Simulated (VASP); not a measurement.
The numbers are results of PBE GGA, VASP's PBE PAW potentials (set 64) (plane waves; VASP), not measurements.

Input for VASP

INCAR:
```
LREAL = F   # projection in real space or not
ISMEAR = 1   # Methfessel-Paxton
LCHARG = F
GGA = PE   # PBE
PREC = Accurate
LASPH = T   # aspherical one-centre terms
LWAVE = F
ENCUT = 480
SIGMA = 0.1
NELM = 100   # most electronic steps
EDIFF = 1E-7
LMAXMIX = 4   # l cut-off of mixed one-centre charges
ALGO = Normal
ISIF = 2
SYSTEM = In
```

### KPOINTS
```
kpoints
0
gamma
  14 14 14
```

File POSCAR:
```
In
1
   -1.6102286728     1.6430904824     2.5334199760
    1.6102286728    -1.6430904824     2.5334199760
    1.6102286728     1.6430904824    -2.5334199760
In
1
Direct
  1.0000000000   1.0000000000   0.0000000000
```

POTCAR, in this order: In_d (PBE.64 set). Program: vasp_std.

Unless said otherwise, spin-orbit coupling is left out, though it shifts the bands of the heavy elements here.

Question: What does the run give for the energy per atom (σ→0), band gap (on the k-mesh)?

Answer: 
```json
{
 "energy per atom (σ→0)": "-2.559 eV/atom",
 "band gap (on the k-mesh)": "none (metal, semimetal or under 0.01 eV)"
}
```

### OSZICAR
```
...
DAV:   5    -0.258478757847E+01   -0.24361E-02   -0.24360E-02 10350   0.161E+00    0.218E+00
DAV:   6    -0.256313260326E+01    0.21655E-01   -0.42495E-02  9888   0.453E+00    0.108E+00
DAV:   7    -0.255900245091E+01    0.41302E-02   -0.13729E-02  9994   0.239E+00    0.247E-01
DAV:   8    -0.255876164700E+01    0.24080E-03   -0.80467E-04 10310   0.565E-01    0.310E-02
DAV:   9    -0.255876760474E+01   -0.59577E-05   -0.16030E-05 11568   0.600E-02    0.135E-02
DAV:  10    -0.255876849040E+01   -0.88566E-06   -0.13579E-06  9294   0.140E-02    0.217E-03
DAV:  11    -0.255876846126E+01    0.29135E-07   -0.59912E-08  5940   0.289E-03
   1 F= -.25587685E+01 E0= -.25586652E+01  d E =-.309771E-03
```

The compound is In in the bct structure. This cell was strained or had an atom moved on purpose.
